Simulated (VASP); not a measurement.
**OsO3: single point with PBE**

Crystal: OsO3.

```
Os O
1.0
     2.75458    0.00000    0.00000
     0.00000    2.75458    0.00000
     0.00000    0.00000    6.97955
Os O
1 3
Direct
  0.00000 0.00000 0.00000
  0.50000 0.50000 0.76619
  0.00000 0.00000 0.50000
  0.50000 0.50000 0.23381
```

The cell was built by a generator and needn't be a form met in nature.

```json
{
  "Program": "VASP 6.6.1",
  "Task": "single point",
  "Functional": "PBE",
  "Potentials or basis": "VASP PAW PBE potentials, release 64 (Os, O)",
  "Cutoff": "520 eV",
  "k mesh": "10 × 10 × 4",
  "Occupations": "fermi-dirac, width 0.05 eV",
  "Spin": "no spin polarisation",
  "Further INCAR settings": "ALGO = Normal; EDIFF = 1e-07; NBANDS = 21"
}
```

- Pressure: -33.7 GPa
- Largest force: 4.053 eV/Å
- Band gap on the k mesh: none (metal or under the smearing width)

Forces on the atoms (eV/Å):
```
Os   0.000  0.000  0.000
O    0.000  0.000  4.053
O    0.000  0.000  0.000
O    0.000  0.000 -4.053
```

Stress tensor (GPa, compression positive):
```
-27.67   0.00   0.00
  0.00 -27.67   0.00
  0.00   0.00 -45.80
```

Levels at points of the mesh, in eV from the Fermi level:
| k point | band 9 | band 10 | band 11 | band 12 | band 13 | band 14 | band 15 | band 16 | band 17 | band 18 |
| --- | --- | --- | --- | --- | --- | --- | --- | --- | --- | --- |
| (0.00, 0.00, 0.00) | -1.89 | -1.47 | -1.47 | -0.29 | 0.35 | 0.35 | 0.57 | 1.07 | 1.07 | 1.60 |
| (0.50, 0.00, 0.00) | -2.61 | -1.22 | -1.05 | -0.15 | -0.13 | 0.13 | 0.29 | 0.44 | 1.06 | 5.94 |
| (0.50, 0.50, 0.00) | -1.84 | -1.11 | -1.11 | -0.67 | -0.37 | 0.07 | 0.36 | 0.36 | 2.24 | 7.89 |
| (0.00, 0.00, 0.50) | -2.01 | -1.37 | -1.37 | -1.01 | 0.20 | 0.20 | 0.57 | 1.15 | 1.15 | 2.25 |
| (0.50, 0.00, 0.50) | -2.61 | -1.84 | -1.05 | -0.30 | -0.13 | 0.29 | 0.44 | 0.53 | 1.14 | 5.88 |
| (0.50, 0.50, 0.50) | -1.97 | -1.49 | -1.49 | -1.03 | 0.07 | 0.18 | 0.61 | 0.61 | 2.24 | 7.85 |

It took 72 s on 1 thread of Intel(R) Xeon(R) Platinum 8488C (Sapphire Rapids), with other jobs on the host, peak memory 0.2 GiB.

Caveat: the pressure on the cell as given is tens of GPa; forces of over 1 eV/Å show positions far from the minimum, so gaps and moduli don't describe the material at rest. Spin-orbit coupling is left out, which matters for the levels of Os.
